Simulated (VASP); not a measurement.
Output of a VASP run:

OSZICAR:
```
       N       E                     dE             d eps       ncg     rms          rms(c)
DAV:   1     0.157810439565E+03    0.15781E+03   -0.97353E+03   656   0.937E+02
DAV:   2     0.174459704935E+01   -0.15607E+03   -0.15339E+03   706   0.249E+02
DAV:   3    -0.132282274500E+02   -0.14973E+02   -0.14952E+02   689   0.938E+01
DAV:   4    -0.135678430798E+02   -0.33962E+00   -0.33947E+00   826   0.156E+01
DAV:   5    -0.135745753268E+02   -0.67322E-02   -0.67320E-02   839   0.189E+00    0.960E+00
DAV:   6    -0.130840472195E+02    0.49053E+00   -0.11420E+00   828   0.123E+01    0.684E+00
DAV:   7    -0.130602779076E+02    0.23769E-01   -0.57686E-01   767   0.553E+00    0.938E-01
DAV:   8    -0.130427414919E+02    0.17536E-01   -0.10156E-01   750   0.341E+00    0.740E-01
DAV:   9    -0.130431302006E+02   -0.38871E-03   -0.50849E-03   712   0.482E-01    0.202E-01
DAV:  10    -0.130431103782E+02    0.19822E-04   -0.67010E-04   887   0.313E-01    0.117E-01
DAV:  11    -0.130431376299E+02   -0.27252E-04   -0.13977E-04   718   0.808E-02    0.410E-02
DAV:  12    -0.130431589620E+02   -0.21332E-04   -0.15749E-05   807   0.335E-02    0.207E-02
DAV:  13    -0.130432109781E+02   -0.52016E-04   -0.19084E-05   600   0.315E-02    0.132E-02
DAV:  14    -0.130432485502E+02   -0.37572E-04   -0.60852E-06   664   0.133E-02    0.704E-03
DAV:  15    -0.130432934712E+02   -0.44921E-04   -0.13047E-05   640   0.181E-02    0.751E-03
DAV:  16    -0.130432998683E+02   -0.63970E-05   -0.38801E-07   632   0.913E-03    0.471E-03
DAV:  17    -0.130433274526E+02   -0.27584E-04   -0.12720E-06   540   0.546E-03    0.380E-03
DAV:  18    -0.130433303484E+02   -0.28958E-05   -0.11187E-07   616   0.325E-03    0.236E-03
DAV:  19    -0.130433356649E+02   -0.53165E-05   -0.18069E-07   496   0.181E-03    0.887E-04
DAV:  20    -0.130433363998E+02   -0.73486E-06   -0.17832E-08   600   0.891E-04
   1 F= -.13043336E+02 E0= -.13043305E+02  d E =-.634578E-04
```

File OUTCAR:
```
------------------------ aborting loop because EDIFF is reached ----------------------------------------
  FORCE on cell =-STRESS in cart. coord.  units (eV):
  Direction    XX          YY          ZZ          XY          YZ          ZX
  --------------------------------------------------------------------------------------
  Total        3.7484525      3.7484508      2.0812345      0.0000000     -0.0000000      0.0000000
  in kB       32.4966107     32.4965967     18.0429308      0.0000000     -0.0000000      0.0000000
  external PRESSURE =      27.6787127 kB  Pullay stress =       0.0000000 kB
  volume of cell :      184.81
      direct lattice vectors                 reciprocal lattice vectors
     3.549668000  0.000000000  0.000000000     0.281716487  0.162649125  0.000000000
    -1.774834000  3.074102000  0.000000000     0.000000000  0.325298250  0.000000000
     0.000000000  0.000000000 16.936299000     0.000000000  0.000000000  0.059044777
  FREE ENERGIE OF THE ION-ELECTRON SYSTEM (eV)
  ---------------------------------------------------
  free  energy   TOTEN  =       -13.0433363998 eV

  energy  without entropy=      -13.0432729419  energy(sigma->0) =      -13.04330467
```
(Selected blocks of OUTCAR.)

POSCAR:
```
SnS2
1
    3.5496680000     0.0000000000     0.0000000000
   -1.7748340000     3.0741020000     0.0000000000
    0.0000000000     0.0000000000    16.9362990000
Sn S
1 2
Direct
  0.0000000000   0.0000000000   0.5000000000
  0.3333330000   0.6666670000   0.5866870000
  0.6666670000   0.3333330000   0.4133130000
```

**Question.** Write an INCAR and KPOINTS that could have produced this output.

**Answer.** This is not unique; one that fits is the input of the run itself, PBE GGA, plane waves, VASP's PBE PAW potentials (set 64).

**INCAR**
```
! general
SYSTEM  = SnS2
PREC    = Accurate
ENCUT   = 300
LREAL   = .FALSE.
LASPH   = .TRUE.

! electronic loop
EDIFF   = 1E-6
NELM    = 100
ALGO    = Normal
LMAXMIX = 4

! smearing
ISMEAR  = -1
SIGMA   = 0.1

! functional
GGA     = PE

! ions
ISIF    = 2

! output
LWAVE   = .FALSE.
LCHARG  = .FALSE.
```

File KPOINTS:
```
Regular mesh
0
G
 11 11 1
0 0 0
```

POTCAR, in this order: Sn_d S (PBE.64 set). Program: vasp_std.

At this cut-off the stress carries a Pulay error, which pulls relaxed volumes low. The cell holds a wide vacuum, so values per volume refer to the whole cell.

The cell is a sheet with vacuum, built from a generated structure.
